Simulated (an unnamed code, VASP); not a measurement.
## Cross-check of AlVGa (AlVGa in the AlB2 type) between VASP and the unnamed code

Aim: how closely do two programs agree when they are given the same cell, functional and k mesh? The cell is generated by rule, not measured, and may not be a known phase. The cell is taken from a series of runs on this material, whose earlier steps may have relaxed, scaled, displaced or heated it; both programs get it as it stands.

Calculated with the unnamed code; plane waves, with VASP 6.6.1 beside it; PBE.

The structure was built from a prototype and need not be the compound's stable phase.

## Step 1: Set-up

The structure is hexagonal, space group P-6m2 (No. 187). The conventional cell has a = 4.369 Å, b = 4.369 Å, c = 2.670 Å, α = 90.00°, β = 90.00°, γ = 120.00°. V has 2 V at 2.67 Å and 6 Ga at 2.85 Å and 6 Al at 2.85 Å nearest. Nearest to Al lie 3 Ga at 2.52 Å and 2 Al at 2.67 Å and 6 V at 2.85 Å. Ga has 3 Al at 2.52 Å and 2 Ga at 2.67 Å and 6 V at 2.85 Å nearest. Farther neighbours are not listed.

As a file:

```xyz
3
Lattice="4.3685 0.0000 0.0000 -2.1843 3.7833 0.0000 0.0000 0.0000 2.6697" Properties=species:S:1:pos:R:3 pbc="T T T"
V     0.0000    0.0000    0.0000
Al    0.0000    2.5222    1.3348
Ga    2.1843    1.2611    1.3348
```

## Step 2: VASP: relaxation of cell and atoms, PBE, pair 1

The relaxed volume is the usual yardstick between codes: in a stiff, nearly cubic crystal its relative difference is about their pressure difference at one cell divided by the bulk modulus.

Lines of VASP's logs that name or quote its potential files are left out.

Input file INCAR:

```
SYSTEM = AlVGa
PREC = Accurate
ENCUT = 500
EDIFF = 1E-07
NELM = 120
ISMEAR = 0
SIGMA = 0.1
LREAL = .FALSE.
ALGO = Normal
GGA = PE
NBANDS = 20
LASPH = .TRUE.
LORBIT = 11
LWAVE = .FALSE.
LCHARG = .FALSE.
ISIF = 3
IBRION = 2
NSW = 80
EDIFFG = -0.005
GGA_COMPAT = .FALSE.
NELMIN = 4
KPAR = 2
```

Input file POSCAR:

```
AlVGa
1.0
    4.3685290000      0.0000000000      0.0000000000
   -2.1842650000      3.7832570000      0.0000000000
    0.0000000000      0.0000000000      2.6696900000
V Al Ga
1 1 1
Direct
    0.0000000000      0.0000000000      0.0000000000
    0.3333333333      0.6666666667      0.5000000000
    0.6666666667      0.3333333333      0.5000000000
```

Input file KPOINTS:

```
Automatic mesh
0
Gamma
9 9 12
0 0 0
```

The projector-augmented-wave data sets are V_sv, Al and Ga_d (PBE family, release 64).

Run with:

```sh
$ mpirun -np 2 vasp_std
```

Numbers of over 12 decimals in the logs are rounded to 6 here.

The program printed:

```text
[banner, memory and clock lines left out]
running    2 mpi-ranks, on    1 nodes
 distrk:  each k-point on    1 cores,    2 groups
 distr:  one band on    1 cores,    1 groups

 POSCAR found type information on POSCAR V AlGa
 POSCAR found :  3 types and       3 ions
 LDA part: xc-table for (Slater+PW92), standard interpolation
 POSCAR, INCAR and KPOINTS ok, starting setup
 FFT: planning ... GRIDC
 FFT: planning ... GRID_SOFT
 FFT: planning ... GRID
 WAVECAR not read
 entering main loop
       N       E                     dE             d eps       ncg     rms          rms(c)
DAV:   1     0.223399072476E+03    0.22340E+03   -0.13904E+04  3412   0.206E+03
DAV:   2    -0.328983645804E+01   -0.22669E+03   -0.22115E+03  3420   0.476E+02
DAV:   3    -0.178115734534E+02   -0.14522E+02   -0.14118E+02  3824   0.113E+02
DAV:   4    -0.181502461648E+02   -0.33867E+00   -0.33656E+00  4164   0.178E+01
DAV:   5    -0.181588804703E+02   -0.86343E-02   -0.86279E-02  4088   0.266E+00    0.165E+01
DAV:   6    -0.184317540688E+02   -0.27287E+00   -0.29558E+01  3684   0.399E+01    0.134E+01
DAV:   7    -0.159740745519E+02    0.24577E+01   -0.13420E+01  3688   0.317E+01    0.420E+00
DAV:   8    -0.158696173721E+02    0.10446E+00   -0.65631E-01  3624   0.673E+00    0.715E-01
DAV:   9    -0.158619820008E+02    0.76354E-02   -0.31395E-02  3912   0.177E+00    0.230E-01
DAV:  10    -0.158618157366E+02    0.16626E-03   -0.14371E-03  4504   0.299E-01    0.134E-01
DAV:  11    -0.158618022350E+02    0.13502E-04   -0.26037E-04  3820   0.160E-01    0.378E-02
DAV:  12    -0.158617953124E+02    0.69226E-05   -0.43670E-05  3788   0.677E-02    0.147E-02
DAV:  13    -0.158617943566E+02    0.95581E-06   -0.27034E-06  3740   0.154E-02    0.446E-03
DAV:  14    -0.158617940225E+02    0.33404E-06   -0.40265E-07  3716   0.683E-03    0.157E-03
DAV:  15    -0.158617940478E+02   -0.25322E-07   -0.22742E-08  1948   0.144E-03
   1 F= -.15861794E+02 E0= -.15856036E+02  d E =-.158618E+02
 curvature:   0.00 expect dE= 0.000E+00 dE for cont linesearch  0.000E+00
 trial: gam= 0.00000 g(F)=  0.201E-44 g(S)=  0.214E-03 ort = 0.000E+00 (trialstep = 0.100E+01)
 search vector abs. value=  0.214E-03
 bond charge predicted
       N       E                     dE             d eps       ncg     rms          rms(c)
DAV:   1    -0.158628567308E+02   -0.10627E-02   -0.24625E-02  3500   0.188E+00    0.205E-01
DAV:   2    -0.158621483520E+02    0.70838E-03   -0.95165E-04  3708   0.320E-01    0.992E-02
DAV:   3    -0.158619286568E+02    0.21970E-03   -0.40050E-04  4232   0.160E-01    0.274E-02
DAV:   4    -0.158619205479E+02    0.81089E-05   -0.54653E-05  3692   0.692E-02    0.179E-02
DAV:   5    -0.158619161566E+02    0.43913E-05   -0.78224E-06  3700   0.317E-02    0.442E-03
DAV:   6    -0.158619160689E+02    0.87724E-07   -0.81371E-07  3936   0.739E-03
   2 F= -.15861916E+02 E0= -.15856162E+02  d E =-.122021E-03
 trial-energy change:   -0.000122  1 .order   -0.000120   -0.000214   -0.000026
 step:   1.1320(harm=  1.1409)  dis= 0.00000  next Energy=   -15.861918 (dE=-0.124E-03)
 reached required accuracy - stopping structural energy minimisation
```

OUTCAR, selected parts (step 2):

```text
ion  position               nearest neighbor table
   1  0.000  0.000  0.000-   3 2.85   3 2.85   2 2.85   2 2.85   3 2.85   3 2.85   2 2.85   2 2.85
                             2 2.85   3 2.85   2 2.85   3 2.85
   2  0.333  0.667  0.500-   3 2.52   3 2.52   3 2.52   1 2.85   1 2.85   1 2.85   1 2.85   1 2.85
                             1 2.85
   3  0.667  0.333  0.500-   2 2.52   2 2.52   2 2.52   1 2.85   1 2.85   1 2.85   1 2.85   1 2.85
                             1 2.85

  LATTYP: Found a hexagonal cell.
 ALAT       =     4.3685290000
 C/A-ratio  =     0.6111187542

 Subroutine GETGRP returns: Found 12 space group operations
 (whereof 12 operations were pure point group operations)

The static configuration has the point symmetry D_3h.

 Found     84 irreducible k-points:

   k-points           NKPTS =     84   k-points in BZ     NKDIM =     84   number of bands    NBANDS=     20

   dimension x,y,z NGX =    32 NGY =   32 NGZ =   20
   dimension x,y,z NGXF=    64 NGYF=   64 NGZF=   40

   ENCUT  =  500.0 eV  36.75 Ry    6.06 a.u.   7.96  7.96  4.87*2*pi/ulx,y,z

   NELECT =      29.0000    total number of electrons

 k-points in reciprocal lattice and weights: Automatic mesh
   0.00000000  0.00000000  0.00000000       0.001
   0.11111111 -0.00000000  0.00000000       0.006
   0.22222222 -0.00000000  0.00000000       0.006
   0.33333333  0.00000000  0.00000000       0.006
   0.44444444 -0.00000000  0.00000000       0.006
   0.11111111  0.11111111  0.00000000       0.006
   0.22222222  0.11111111  0.00000000       0.012
   0.33333333  0.11111111  0.00000000       0.012
   0.44444444  0.11111111  0.00000000       0.006
[...]
0.33333333  0.22222222  0.50000000       0.012
   0.33333333  0.33333333  0.50000000       0.002

 average (electrostatic) potential at core
       1 -71.7137       2 -71.4803       3 -61.7772

 E-fermi :   8.6093

 k-point     1 :       0.0000    0.0000    0.0000
  band No.  band energies     occupation
    ...
     10      -2.4493      2.00000
     11       5.3896      2.00000
     12       5.3896      2.00000
     13       7.0916      2.00000
     14       7.4222      2.00000
     15       9.3882      0.00000
     16       9.3882      0.00000
     17      10.3199      0.00000
     18      10.3199      0.00000
     19      12.0137      0.00000
    ...

 k-point     2 :       0.1111   -0.0000    0.0000
  band No.  band energies     occupation
    ...
     10      -2.3204      2.00000
     11       4.6131      2.00000
     12       5.3865      2.00000
     13       6.9932      2.00000
     14       8.2234      2.00000
     15       9.0018      0.00000
     16       9.2035      0.00000
     17      10.2989      0.00000
     18      10.3171      0.00000
     19      12.3918      0.00000
    ...

 k-point     3 :       0.2222   -0.0000    0.0000
  band No.  band energies     occupation
    ...
     10      -1.9409      2.00000
     11       3.3496      2.00000
     12       5.3786      2.00000
     13       6.6582      2.00000
     14       8.3780      1.99893
     15       8.8556      0.00049
     16       9.6590      0.00000
     17      10.2474      0.00000
     18      10.3100      0.00000
     19      13.0121      0.00000
    ...

  Total       -0.0131378     -0.0131378      0.0048906      0.0000000      0.0000000      0.0000000
  in kB       -0.4770008     -0.4770008      0.1775652      0.0000001      0.0000000      0.0000000
  external PRESSURE =      -0.2588122 kB  Pullay stress =       0.0000000 kB

  energy-cutoff  :      500.00
  volume of cell :       44.13
      direct lattice vectors                 reciprocal lattice vectors
     4.365400323  0.000000000  0.000000000     0.229074066  0.132256007 -0.000000000
    -2.182700661  3.780547486 -0.000000000    -0.000000000  0.264511953  0.000000000
     0.000000000 -0.000000000  2.673838160    -0.000000000  0.000000000  0.373994214

 POSITION                                       TOTAL-FORCE (eV/Angst)
 -----------------------------------------------------------------------------------
      4.36540      0.00000      0.00000        -0.000000     -0.000000      0.000000
     -0.00000      2.52036      1.33692         0.000000      0.000000     -0.000000
      2.18270      1.26018      1.33692         0.000000      0.000000     -0.000000
 -----------------------------------------------------------------------------------
    total drift:                               -0.000001     -0.000000     -0.000000

  FREE ENERGIE OF THE ION-ELECTRON SYSTEM (eV)
  ---------------------------------------------------
  free  energy   TOTEN  =       -15.8619160689 eV

  energy  without entropy=      -15.8504082813  energy(sigma->0) =      -15.85616218

 reached required accuracy - stopping structural energy minimisation

 total charge
# of ion       s       p       d       tot
------------------------------------------
    1        2.233   6.156   3.085  11.473
    2        0.401   0.422   0.000   0.823
    3        0.886   0.901   9.992  11.779
--------------------------------------------------
tot          3.520   7.479  13.077  24.075

[... 3 further parts left out ...]
```

CONTCAR:

```
AlVGa
   1.00000000000000
     4.3654003228909035    0.0000000004134899    0.0000000000000000
    -2.1827006607292665    3.7805474861324213   -0.0000000000000000
     0.0000000000000000   -0.0000000000000000    2.6738381596480401
  V               Al              Ga
     1     1     1
Direct
     1.0000000000000000    0.0000000000000000    0.0000000000000000
     0.3333333332999970    0.6666666667000030    0.5000000000000000
     0.6666666667000030    0.3333333332999970    0.5000000000000000
```

This run has no spin polarisation, so a moment on V, if there is one, isn't seen. Its electron count is odd, so without a moment it is a metal by construction. The run keeps the 12 symmetry operations of its start, so it cannot find a distortion of lower symmetry.

## Step 3: unnamed code: relaxation of cell and atoms, PBE, pair 1

The unnamed code runs on its PAW soft_1 files.

The same cell, functional, mesh and smearing now go to the unnamed code, which takes its cutoff from its data sets.

Input file input.yaml:

```yaml
crystal:
  lattice:
    - [4.3685291148, 0.0, 0.0]
    - [-2.1842645574, 3.7832571906, 0.0]
    - [0.0, 0.0, 2.6696900956]
  atoms:
    - { symbol: V, position: [0.0, 0.0, 0.0] }
    - { symbol: Al, position: [0.3333333333, 0.6666666667, 0.5] }
    - { symbol: Ga, position: [0.6666666667, 0.3333333333, 0.5] }
kpoints:
  mp_grid: { grid: [9, 9, 12] }
hamiltonian:
  xc: pbe
  pseudopotentials: { kind: paw, paw: { folder: soft_1 } }
scf:
  occupations: { method: gaussian, width: 0.1 }
output:
  forces: true
  stress: true
  eigenvalues: true
relax:
  adjacent_minimum: "off"
  f_tol: 0.005
  max_steps: 80
  cell: { stress_tol: 0.05 }
```

Run with:

```sh
$ dft run input.yaml --threads 4 --pin off --max-ram 12288MiB --backend cpu --events-out ev --progress --plain --runs-dir out
```

The program printed:

```text
Engine: dft, x86_64-unknown-linux-gnu
Pseudopotentials: kind: paw
Pseudopotential: V, paw, valence charge 13, recommended cutoff 420 eV (normal), soft_1/V.paw
Pseudopotential: Al, paw, valence charge 3, recommended cutoff 420 eV (normal), soft_1/Al.paw
Pseudopotential: Ga, paw, valence charge 13, recommended cutoff 420 eV (normal), soft_1/Ga.paw
Functional definition: PBE
  parameter kappa = 0.804
  parameter beta = 0.066725
  exchange = pbe_x(kappa = kappa, mu = beta*pi^2/3)
  correlation = pbe_c(beta = beta)
Crystal: 3 atoms, lattice volume = 44.123 Å³
Basis set: ecut = 420 eV, 903 PW (Γ), exchange–correlation on 60×60×36 points (8 copies of the dense FFT grid, shifted against one another)
Bands: 19, of which v1, the nominal top of the filled ones, is band 15 counted from 1 (14 counted from 0)
Symmetry: 12 space group operations
Space group: P-6m2 (ITA 187), of the structure as read, at distance tolerance 3.5e-5 Å
k-points: 84 of 972 (time reversal used)
Non-local potential: V, projectors of the file, l = 0: 3, l = 1: 2, l = 2: 3, l = 3: 1
Non-local potential: Al, projectors of the file, l = 0: 2, l = 1: 2, l = 2: 1
Non-local potential: Ga, projectors of the file, l = 0: 2, l = 1: 2, l = 2: 3, l = 3: 1
PAW form: soft (Blöchl's): semilocal exchange-correlation on the pseudo side does not see the compensation charge
PAW one-centre angular grid: V, 590 points (default); XC on 64 Gauss nodes
PAW one-centre angular grid: Al, 110 points (default); XC on 64 Gauss nodes
PAW one-centre angular grid: Ga, 590 points (default); XC on 64 Gauss nodes
Initial density: superposition of atomic densities (chi_scale 0.1, normalization cell, long waves kept (reshape's long-wave potential 0.00 eV rms))
Initial wavefunctions: pseudopotential atomic-orbital guess
Functional: x = pbe(κ = 0.804, μ = 0.219515), c = pbe(β = 0.066725)
SCF iter   1: F=—  HF=-7233.755873 eV  |F-HF|=—  |Δ(HF+E_count)|=         —  Δρ=5.25e-2  dr2=2.58e0  ethr=3.10e-3  ⟨swp⟩=4.2  Hψ=6623  notcnv=0
preconditioner: auto → none  [metal: Δε(μ)=0.012 eV  Ē_g=9.722 eV  σ=0.100 eV  W_gap=0.07  n_scr=8 (ndim 8)  ℏωp=25.6 eV  f_vac=0.000  D(μ)=2.40/eV (n_scr^D=26)  sad-step TF]
SCF iter   2: F=—  HF=-7233.469286 eV  |F-HF|=—  |Δ(HF+E_count)|=   2.87e-1  Δρ=4.98e-2  dr2=2.00e0  ethr=3.10e-3  ⟨swp⟩=2.0  Hψ=3518  notcnv=0  defer=10
SCF iter   3: F=—  HF=-7233.144887 eV  |F-HF|=—  |Δ(HF+E_count)|=   3.24e-1  Δρ=1.08e-2  dr2=3.52e-2  ethr=3.10e-3  ⟨swp⟩=2.1  Hψ=2459  notcnv=0  defer=10
SCF iter   4: F=—  HF=-7233.151944 eV  |F-HF|=—  |Δ(HF+E_count)|=   7.06e-3  Δρ=3.75e-3  dr2=1.98e-3  ethr=1.21e-4  ⟨swp⟩=2.5  Hψ=3462  notcnv=0  defer=11
SCF iter   5: F=—  HF=-7233.153970 eV  |F-HF|=—  |Δ(HF+E_count)|=   2.03e-3  Δρ=7.82e-4  dr2=1.85e-4  ethr=6.84e-6  ⟨swp⟩=2.0  Hψ=2496  notcnv=0  defer=11
SCF iter   6: F=—  HF=-7233.153843 eV  |F-HF|=—  |Δ(HF+E_count)|=   1.27e-4  Δρ=2.23e-4  dr2=1.95e-5  ethr=6.36e-7  ⟨swp⟩=2.1  Hψ=2560  notcnv=0  defer=11
SCF iter   7: F=—  HF=-7233.153894 eV  |F-HF|=—  |Δ(HF+E_count)|=   5.16e-5  Δρ=3.53e-5  dr2=5.83e-7  ethr=6.72e-8  ⟨swp⟩=2.0  Hψ=2472  notcnv=0  defer=11
SCF iter   8: F=-7233.153894 eV  HF=-7233.153894 eV  |F-HF|=4.30e-9  |Δ(HF+E_count)|=   2.51e-7  Δρ=7.79e-6  dr2=1.07e-8  ethr=3.45e-10  ⟨swp⟩=5.5  Hψ=7149  notcnv=0
SCF 1 converged in 8 iterations: F = -7233.153894 eV  dr2 = 1.07e-8
  greatest PAW one-centre occupation: 0.999 electrons in one spin orbital (limit 2), on the V atom at site 0 (counted from 0), in its partial waves of l = 0
relax step   1: F+E_penalty+E_count = -7233.15389385 eV  Δ(F+E_penalty+E_count) = +0.000e0 eV  max|allowed force component| = 1.349e-17 eV/Å  Δτ_max = 0.0000 Å  P = -0.081 GPa  Ω = 44.123 Å³  (8 SCF iters, dr2 threshold 1.00e-7 eV, accepted)
[...]
relax step   2: F+E_penalty+E_count = -7233.15400147 eV  Δ(F+E_penalty+E_count) = -1.076e-4 eV  max|allowed force component| = 4.048e-18 eV/Å  Δτ_max = 0.0000 Å  P = -0.025 GPa  Ω = 44.098 Å³  energy of the carried Pulay correction = +1.316e-5 eV  (6 SCF iters, dr2 threshold 1.28e-7 eV, accepted)
[...]
relax step   3: F+E_penalty+E_count = -7233.15401578 eV  Δ(F+E_penalty+E_count) = -1.431e-5 eV  max|allowed force component| = 4.240e-18 eV/Å  Δτ_max = 0.0000 Å  P = +0.001 GPa  Ω = 44.087 Å³  energy of the carried Pulay correction = +1.901e-5 eV  (6 SCF iters, dr2 threshold 1.09e-8 eV, accepted)
[...]
relax step   4: F+E_penalty+E_count = -7233.15400035 eV  Δ(F+E_penalty+E_count) = +1.543e-5 eV  max|allowed force component| = 6.939e-18 eV/Å  Δτ_max = 0.0000 Å  P = +0.002 GPa  Ω = 44.087 Å³  stress off target by 2.42e-3 GPa  SCF on the basis re-selected at this cell (its energy is not comparable with the rows above)  (8 SCF iters)
basis re-selected at this cell: Δ(F+E_penalty+E_count) = +1.543e-5 eV, ΔP = +0.000 GPa vs the last step (what re-selecting the basis moved, of the pressure what is left beyond the Pulay correction that the steps carried, after the strain that the cell walked since its last selection, with what the two solves' SCF thresholds leave and, on support functions, any second-order correction that the steps lacked; it is no m [...]
SCF converged after 8 iterations
Free energy (F): -7233.154000 eV
Harris-Foulkes:  -7233.154000 eV  (|F-HF|=0.00e0)
Internal energy: -7233.142522 eV  (E = F + TS)
E sigma→0 (E₀):  -7233.148261 eV
Entropy (-TS):   -0.011479 eV (-3.826 meV/atom)
Fermi energy:    12.471304 eV
--- Per-component energies (eV) ---
  E_band       = -179.503387
  E_kinetic    = 432.183966
  E_local      = -2666.514541  (includes V_loc(G=0)·N_el)
  E_nonlocal   = -0.518855
  E_hartree    = 1455.359121
  E_xc         = -217.157698
  E_vxc        = -232.166959  (∫ρ·V_xc dr)
  E_paw        = -3586.699222  (= ΣΔE_a)
  E_vpaw       = -623.206050  (= ΣTr[D̂ρ^β])
  E_aug_tail   = 0.000808  (compensation charges beyond the density's cutoff)
  E_ewald      = -2649.796101
  E_smearing   = -0.011479  (= −TS)
  E_closure    = 0.000000  (closes the sum)
  Σ components = -7233.154000   (vs F -7233.154000, Δ=0.00e0)
--- Forces (eV/Å), atoms counted from 1 ---
  atom   1  V      0.00000000     0.00000000     0.00000000
  atom   2  Al    -0.00000000     0.00000000    -0.00000000
  atom   3  Ga     0.00000000     0.00000000    -0.00000000
  max |Σ_I F_I| component: 3.47e-17 eV/Å
--- Stress (GPa, compression-positive) ---
        0.001093       0.000000      -0.000000
        0.000000       0.001093      -0.000000
        0.000000      -0.000000       0.002416
  P = ⅓ Tr σ = 0.0015 GPa (0.015 kbar)
--- Band table (eV; the first three rows and the last of 84) ---
  k-point 0: bands = [... 11 lower, 9.2473, 10.9476, 11.2908, 13.2469, 13.2469, 14.1881, 14.1881, 15.8869]
  k-point 1: bands = [... 11 lower, 9.3753, 11.0872, 11.4221, 12.8623, 12.8623, 14.6336, 14.6336, 15.8810]
  k-point 2: bands = [... 11 lower, 9.7508, 11.3829, 11.8314, 12.2751, 12.2751, 15.3718, 15.3718, 15.8985]
  k-point 83: bands = [... 11 lower, 9.4832, 9.8913, 10.9227, 12.6173, 13.5898, 13.6707, 13.8535, 14.6452]
--- Relaxed structure (3 steps of the walk, 3 accepted, 1 SCFs on fresh bases) ---
  F+E_penalty+E_count = -7233.15400035 eV   max|allowed force component| = 6.939e-18 eV/Å   (the final SCF, on the basis selected at the relaxed cell)
  cell:  # Å, volume = 44.0865 Å³
    - [4.363919, 0, 0.0]
    - [-2.181959, 3.779265, 0.0]
    - [0.0, 0.0, 2.673140]
  atoms:
    - { symbol: V, position: [0, 0, 0.0] }
    - { symbol: Al, position: [0.333333, 0.666667, 0.5] }
    - { symbol: Ga, position: [0.666667, 0.333333, 0.5] }
```

It took 6.9 s on 4 threads of AMD EPYC 7B13 (Zen 3), shared host; peak memory 0.51 GiB.

The column dr2 measures how far the density is from self-consistency, as an energy; F and HF (Harris–Foulkes) agree once it is small.

## Step 4: Side by side

Known differences besides the potentials themselves: the cutoff is 420 eV in the unnamed code and 500 eV in VASP; the unnamed code adds a Pulay correction to the stress that steers its cell, VASP none. Total energies have different zeros and are not compared.

The two programs side by side:

```
                                         quantity  unnamed  VASP  difference
                                      volume (Å³)   44.09  44.13     -0.09 %
edge a after relaxation, in the typed setting (Å)   4.364  4.365     -0.03 %
edge c after relaxation, in the typed setting (Å)   2.673  2.674     -0.03 %
```

(Part 1 of 2 ends here.)

[Lines on the potential files, build, host, timing and source positions are cut from VASP's logs without a mark.]

[Logs are printed without paths, hosts, clocks, repeated set-up lines and the standing remarks that a program may print on its own settings, such as how far it seeks lower states.]

[Hosts, paths, dates, database ids (printed as entryN), source tags and the programs' standing remarks are cut or masked in the printed files.]

[VASP runs that did not converge can be left out without a line of their own.]
